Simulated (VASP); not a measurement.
# AlRh (Pm-3m) in VASP: single point with PBEsol+D3(BJ)

Aim: the single point of AlRh with PBEsol+D3(BJ).

Everything below comes from runs of VASP 6.6.1. Logs are shortened: lines on timing, memory, paths and dates and some standing lists are left out, and cuts for length are marked.

## 1. The cell of the first run

The structure is cubic, space group Pm-3m (No. 221). Conventional cell: a = 2.943 Å, b = 2.943 Å, c = 2.943 Å, α = 90.00°, β = 90.00°, γ = 90.00°. Within 3.4 Å of Rh (site symmetry m-3m) lie 8 Al at 2.55 Å and 6 Rh at 2.94 Å. Within 3.4 Å of Al (site symmetry m-3m) lie 8 Rh at 2.55 Å and 6 Al at 2.94 Å.

## 2. Single point, PBEsol+D3(BJ)

POSCAR

```
AlRh
1.0
    2.9428269504      0.0000000000      0.0000000000
    0.0000000000      2.9428269504      0.0000000000
    0.0000000000      0.0000000000      2.9428269504
Rh Al
1 1
Direct
    0.0000000000      0.0000000000      0.0000000000
    0.5000000000      0.5000000000      0.5000000000
```

INCAR.step1

```
PREC = Accurate
ENCUT = 400
EDIFF = 1E-6
ISMEAR = 0
SIGMA = 0.1
LREAL = False
LASPH = True
NELM = 120
ALGO = Normal
ISIF = 2
LWAVE = False
LCHARG = True
LMAXMIX = 4
GGA = PS
IVDW = 12
NBANDS = 16
GGA_COMPAT = False
NEDOS = 2001
LORBIT = 11
```

KPOINTS.step1

```
regular mesh
0
Gamma
  14 14 14
```

INCAR.step2

```
PREC = Accurate
ENCUT = 400
EDIFF = 1E-6
ISMEAR = -5
SIGMA = 0.1
LREAL = False
LASPH = True
NELM = 120
ALGO = Normal
ISIF = 2
LWAVE = False
LCHARG = False
LMAXMIX = 4
GGA = PS
IVDW = 12
LORBIT = 11
NEDOS = 2001
ICHARG = 11
GGA_COMPAT = False
```

KPOINTS.step2

```
regular mesh
0
Gamma
  21 21 21
```

Potentials or basis: VASP PAW PBE potentials, release 64 (Rh_pv, Al).

Run with:

```
cat potpaw_PBE.64/Rh_pv/POTCAR potpaw_PBE.64/Al/POTCAR > POTCAR
cp INCAR.step1 INCAR
cp KPOINTS.step1 KPOINTS
mpirun -np 1 vasp_std > vasp.out
cp INCAR.step2 INCAR
cp KPOINTS.step2 KPOINTS
mpirun -np 1 vasp_std > vasp.out
```

OUTCAR:

```text
PREC = Accurate
   ENCUT = 400
   EDIFF = 1E-6
   ISMEAR = -5
   LREAL = False
   LASPH = True
   NELM = 120
   ISIF = 2
   GGA = PS
   IVDW = 12
   LORBIT = 11
   ICHARG = 11
 IVDW          = 12

 ion  position               nearest neighbor table
   1  0.000  0.000  0.000-   2 2.55   2 2.55   2 2.55   2 2.55   2 2.55   2 2.55   2 2.55   2 2.55

   2  0.500  0.500  0.500-   1 2.55   1 2.55   1 2.55   1 2.55   1 2.55   1 2.55   1 2.55   1 2.55

  LATTYP: Found a simple cubic cell.
 ALAT       =     2.9428269504

  Lattice vectors:

 A1 = (   2.9428269504,   0.0000000000,   0.0000000000)
 A2 = (   0.0000000000,   2.9428269504,   0.0000000000)
 A3 = (   0.0000000000,   0.0000000000,   2.9428269504)

Analysis of symmetry for initial positions (statically):
=====================================================================
 Subroutine PRICEL returns:
 Original cell was already a primitive cell.

 Routine SETGRP: Setting up the symmetry group for a
 simple cubic supercell.

 Subroutine GETGRP returns: Found 48 space group operations
 (whereof 48 operations were pure point group operations)
 out of a pool of 48 trial point group operations.

The static configuration has the point symmetry O_h .

Analysis of symmetry for dynamics (positions and initial velocities):
=====================================================================
 Subroutine PRICEL returns:
 Original cell was already a primitive cell.

 Routine SETGRP: Setting up the symmetry group for a
 simple cubic supercell.

 Subroutine GETGRP returns: Found 48 space group operations
 (whereof 48 operations were pure point group operations)
 out of a pool of 48 trial point group operations.

The dynamic configuration has the point symmetry O_h .

 Subroutine INISYM returns: Found 48 space group operations
 (whereof 48 operations are pure point group operations),
 and found     1 'primitive' translations

----------------------------------------------------------------------------------------

                                     Primitive cell

  volume of cell :      25.4856

  direct lattice vectors                    reciprocal lattice vectors
     2.942826950  0.000000000  0.000000000     0.339809312  0.000000000  0.000000000
     0.000000000  2.942826950  0.000000000     0.000000000  0.339809312  0.000000000
     0.000000000  0.000000000  2.942826950     0.000000000  0.000000000  0.339809312

  length of vectors
     2.942826950  2.942826950  2.942826950     0.339809312  0.339809312  0.339809312

  position of ions in fractional coordinates (direct lattice)
     0.000000000  0.000000000  0.000000000
     0.500000000  0.500000000  0.500000000

  ion indices of the primitive-cell ions
   primitive index   ion index
                 1           1
                 2           2

----------------------------------------------------------------------------------------

 KPOINTS: regular mesh

Automatic generation of k-mesh.
 Grid dimensions read from file:
 generate k-points for:   21   21   21

 Generating k-lattice:

  Cartesian coordinates                     Fractional coordinates (reciprocal lattice)
     0.016181396  0.000000000  0.000000000     0.047619048  0.000000000  0.000000000
     0.000000000  0.016181396  0.000000000     0.000000000  0.047619048  0.000000000
     0.000000000  0.000000000  0.016181396     0.000000000  0.000000000  0.047619048

  Length of vectors
     0.016181396  0.016181396  0.016181396

  Shift w.r.t. Gamma in fractional coordinates (k-lattice)
     0.000000000  0.000000000  0.000000000

 TETIRR: Found   4601 inequivalent tetrahedra from    55566

 Subroutine IBZKPT returns following result:
 ===========================================

 Found    286 irreducible k-points:

 Following reciprocal coordinates:
            Coordinates               Weight
  0.000000  0.000000  0.000000      1.000000
  0.047619  0.000000  0.000000      6.000000
  0.095238  0.000000  0.000000      6.000000
  0.142857  0.000000  0.000000      6.000000
  0.190476  0.000000  0.000000      6.000000
  0.238095  0.000000  0.000000      6.000000
[... 16 lines left out ...]
  0.142857  0.095238  0.000000     24.000000
  0.190476  0.095238  0.000000     24.000000
 [... further k-points ...]
   k-points           NKPTS =    286   k-points in BZ     NKDIM =    286   number of bands    NBANDS=     13
   number of dos      NEDOS =   2001   number of ions     NIONS =      2
   total plane-waves  NPLWV =   8000
   dimension x,y,z NGX =    20 NGY =   20 NGZ =   20
   dimension x,y,z NGXF=    40 NGYF=   40 NGZF=   40
   ions per type =               1   1
   NGX,Y,Z   is equivalent  to a cutoff of  11.30, 11.30, 11.30 a.u.
   NGXF,Y,Z  is equivalent  to a cutoff of  22.60, 22.60, 22.60 a.u.
 SYSTEM =  unknown system
   PREC   = accura    normal or accurate (medium, high low for compatibility)
   ISTART =      0    job   : 0-new  1-cont  2-samecut
   ICHARG =     11    charge: 1-file 2-atom 10-const
   ISPIN  =      1    spin polarized calculation?
   LNONCOLLINEAR =      F non collinear calculations
   LSORBIT =      F    spin-orbit coupling
   LASPH  =      T    aspherical Exc in radial PAW
   ENCUT  =  400.0 eV  29.40 Ry    5.42 a.u.   4.80  4.80  4.80*2*pi/ulx,y,z
   NELM   =    120;   NELMIN=  2; NELMDL=  0     # of ELM steps
   EDIFF  = 0.1E-05   stopping-criterion for ELM
   LREAL  =      F    real-space projection
   EDIFFG = 0.1E-04   stopping-criterion for IOM
   NSW    =      0    number of steps for IOM
   IBRION =     -1    ionic relax: 0-MD 1-quasi-New 2-CG
   NFREE  =      0    steps in history (QN), initial steepest desc. (CG)
   ISIF   =      2    stress and relaxation
   ISYM   =      2    0-nonsym 1-usesym 2-fastsym
   POTIM  = 0.5000    time-step for ionic-motion
   TEBEG  =    0.0;   TEEND  =   0.0 temperature during run
   PSTRESS=    0.0 pullay stress
   NELECT =      18.0000    total number of electrons
   NUPDOWN=      -1.0000    fix difference up-down
   EMIN   =  10.00;   EMAX   =-10.00  energy-range for DOS
   EFERMI =   0.00;   METHOD = LEGACY
   ISMEAR =    -5;   SIGMA  =   0.10  broadening in eV -4-tet -1-fermi 0-gaus
   EFERMI_NEDOS =   21; number of points for ismear=-14 and -15
   IALGO  =     38    algorithm
   IMIX   =      4    mixing-type and parameters
     AMIX     =   0.40;   BMIX     =  1.00
     AMIX_MAG =   1.60;   BMIX_MAG =  1.00
  volume/ion in A,a.u.               =      12.74        85.99
  Fermi-wavevector in a.u.,A,eV,Ry     =   1.457922  2.755073 28.919679  2.125536
  Thomas-Fermi vector in A             =   2.574667
   LORBIT       =     11    0 simple, 1 ext, 2 COOP (PROOUT), +10 PAW based schemes
   GGA     = PS    functional components
   LHFCALC =     F    Hartree Fock is set to
   AEXX    =    0.0000 exact exchange contribution
   IVDW    =    12    specifies the selected vdW correction
   LEPSILON=     F    determine dielectric tensor
   LRPA    =     F    only Hartree local field effects (RPA)
 non-spin polarized calculation
 Fermi weights with tetrahedron method with Bloechl corrections
  energy-cutoff  :      400.00
  volume of cell :       25.49
 maximum number of plane-waves:       474
 NGX is ok and might be reduce to    20

 number of electron      18.0000012 magnetization

 Free energy of the ion-electron system (eV)
  ---------------------------------------------------
  ext. energy  EPLUGINS =         0.00000000
  ---------------------------------------------------
  free energy    TOTEN  =       -14.39261174 eV

  energy without entropy =      -14.39261174  energy(sigma->0) =      -14.39261174

 E-fermi :  12.1642     XC(G=0): -12.9529

 val. band max:       12.1342567184   @ k =   0.4286   0.3810   0.0000
 cond. band min:      12.1618204065   @ k =   0.4762   0.3333   0.0476
 fundamental gap:      0.0275636881
 Fermi energy:        12.1641536545

 k-point     1 :       0.0000    0.0000    0.0000
  band No.  band energies     occupation
      1     -34.6714      2.00000
      2     -34.6714      2.00000
      3     -34.6714      2.00000
      4       0.9749      2.00000
      5       6.8605      2.00000
      6       6.8605      2.00000
      7      10.3332      2.00000
      8      10.3332      2.00000
      9      10.3332      2.00000
     10      17.2665      0.00000
     11      17.2665      0.00000
     12      17.2665      0.00000
     13      21.8496      0.00000

 k-point     2 :       0.0476    0.0000    0.0000
  band No.  band energies     occupation
      1     -34.6752      2.00000
      2     -34.6711      2.00000
      3     -34.6711      2.00000
      4       1.0195      2.00000
      5       6.8749      2.00000
      6       6.8776      2.00000
      7      10.2861      2.00000
      8      10.2861      2.00000
      9      10.3380      2.00000
     10      16.9992      0.00000
     11      17.3489      0.00000
     12      17.3489      0.00000
     13      21.7657      0.00000

 k-point     3 :       0.0952    0.0000    0.0000
  band No.  band energies     occupation
      1     -34.6863      2.00000
      2     -34.6701      2.00000
      3     -34.6701      2.00000
      4       1.1523      2.00000
      5       6.9171      2.00000
      6       6.9244      2.00000
      7      10.1540      2.00000
      8      10.1540      2.00000
      9      10.3520      2.00000
     10      16.3455      0.00000
     11      17.5872      0.00000
     12      17.5872      0.00000
     13      21.5273      0.00000

 k-point     4 :       0.1429    0.0000    0.0000
  band No.  band energies     occupation
      1     -34.7039      2.00000
      2     -34.6687      2.00000
      3     -34.6687      2.00000
      4       1.3706      2.00000
      5       6.9847      2.00000
      6       6.9868      2.00000
      7       9.9595      2.00000
      8       9.9595      2.00000
      9      10.3742      2.00000
     10      15.5352      0.00000
     11      17.9587      0.00000
     12      17.9587      0.00000
     13      21.1685      0.00000

 k-point     5 :       0.1905    0.0000    0.0000
  band No.  band energies     occupation
      1     -34.7258      2.00000
      2     -34.6666      2.00000
      3     -34.6666      2.00000
      4       1.6702      2.00000
      5       7.0401      2.00000
      6       7.0730      2.00000
      7       9.7307      2.00000
      8       9.7307      2.00000
      9      10.4026      2.00000
     10      14.7137      0.00000
     11      18.4354      0.00000
     12      18.4354      0.00000
     13      20.7341      0.00000
[... 257 lines left out ...]
 k-point    22 :       0.0952    0.0952    0.0000
  band No.  band energies     occupation
      1     -34.6857      2.00000
      2     -34.6845      2.00000
      3     -34.6689      2.00000
      4       1.3273      2.00000
      5       6.9727      2.00000
      6       6.9940      2.00000
      7       9.9613      2.00000
      8      10.1327      2.00000
      9      10.2185      2.00000
     10      16.4788      0.00000
     11      16.7854      0.00000
     12      17.9034      0.00000
     13      21.7288      0.00000

 k-point    23 :       0.1429    0.0952    0.0000
  band No.  band energies     occupation
      1     -34.7024      2.00000
      2     -34.6835      2.00000
      3     -34.6673      2.00000
      4       1.5427      2.00000
      5       7.0322      2.00000
      6       7.0696      2.00000
      7       9.7560      2.00000
      8       9.9697      2.00000
      9      10.2148      2.00000
     10      15.7650      0.00000
     11      16.9988      0.00000
     12      18.2702      0.00000
     13      21.5248      0.00000

 k-point    24 :       0.1905    0.0952    0.0000
  band No.  band energies     occupation
      1     -34.7246      2.00000
      2     -34.6816      2.00000
      3     -34.6656      2.00000
      4       1.8379      2.00000
      5       7.0924      2.00000
      6       7.1554      2.00000
      7       9.5224      2.00000
      8       9.7483      2.00000
      9      10.2414      2.00000
     10      14.9374      0.00000
     11      17.3937      0.00000
     12      18.7417      0.00000
     13      21.1886      0.00000

 [... further k-points ...]

------------------------ aborting loop because EDIFF is reached ----------------------------------------

 Edisp (eV)   -1.04858

 E8    (eV) :    -0.7063

  FORCE on cell =-STRESS in cart. coord.  units (eV):
  Direction    XX          YY          ZZ          XY          YZ          ZX
  --------------------------------------------------------------------------------------
  -------------------------------------------------------------------------------------
  Total      -0.02570    -0.02570    -0.02570     0.00000     0.00000    -0.00000
  in kB      -1.61593    -1.61593    -1.61593     0.00000     0.00000    -0.00000
  external pressure =       -1.62 kB  Pullay stress =        0.00 kB

 VOLUME and BASIS-vectors are now :
 -----------------------------------------------------------------------------
  energy-cutoff  :      400.00
  volume of cell :       25.49
      direct lattice vectors                 reciprocal lattice vectors
     2.942826950  0.000000000  0.000000000     0.339809312  0.000000000  0.000000000
     0.000000000  2.942826950  0.000000000     0.000000000  0.339809312  0.000000000
     0.000000000  0.000000000  2.942826950     0.000000000  0.000000000  0.339809312

 POSITION                                       TOTAL-FORCE (eV/Angst)
 -----------------------------------------------------------------------------------
      0.00000      0.00000      0.00000         0.000000      0.000000      0.000000
      1.47141      1.47141      1.47141         0.000000      0.000000      0.000000
 -----------------------------------------------------------------------------------
    total drift:                               -0.000000      0.000000     -0.000000

  FREE ENERGIE OF THE ION-ELECTRON SYSTEM (eV)
  ---------------------------------------------------
  free  energy   TOTEN  =       -15.4411952117 eV

  energy  without entropy=      -15.4411952117  energy(sigma->0) =      -15.44119521

 total charge

# of ion       s       p       d       tot
------------------------------------------
    1        0.377   6.330   7.369  14.075
    2        0.386   0.417   0.000   0.803
--------------------------------------------------
tot          0.763   6.747   7.369  14.879
```

Wall time 64 s (1 thread of Intel Xeon (Emerald Rapids), shared host); peak memory 0.19 GiB.

What came out:

| Property | Result |
| --- | --- |
| Valence electrons inside the program's atomic spheres | Rh 14.07; Al 0.80 |
| Dispersion energy per atom | -0.524 eV |

Caveat: the PAW data sets were made with another functional, which shifts forces and pressure a little.
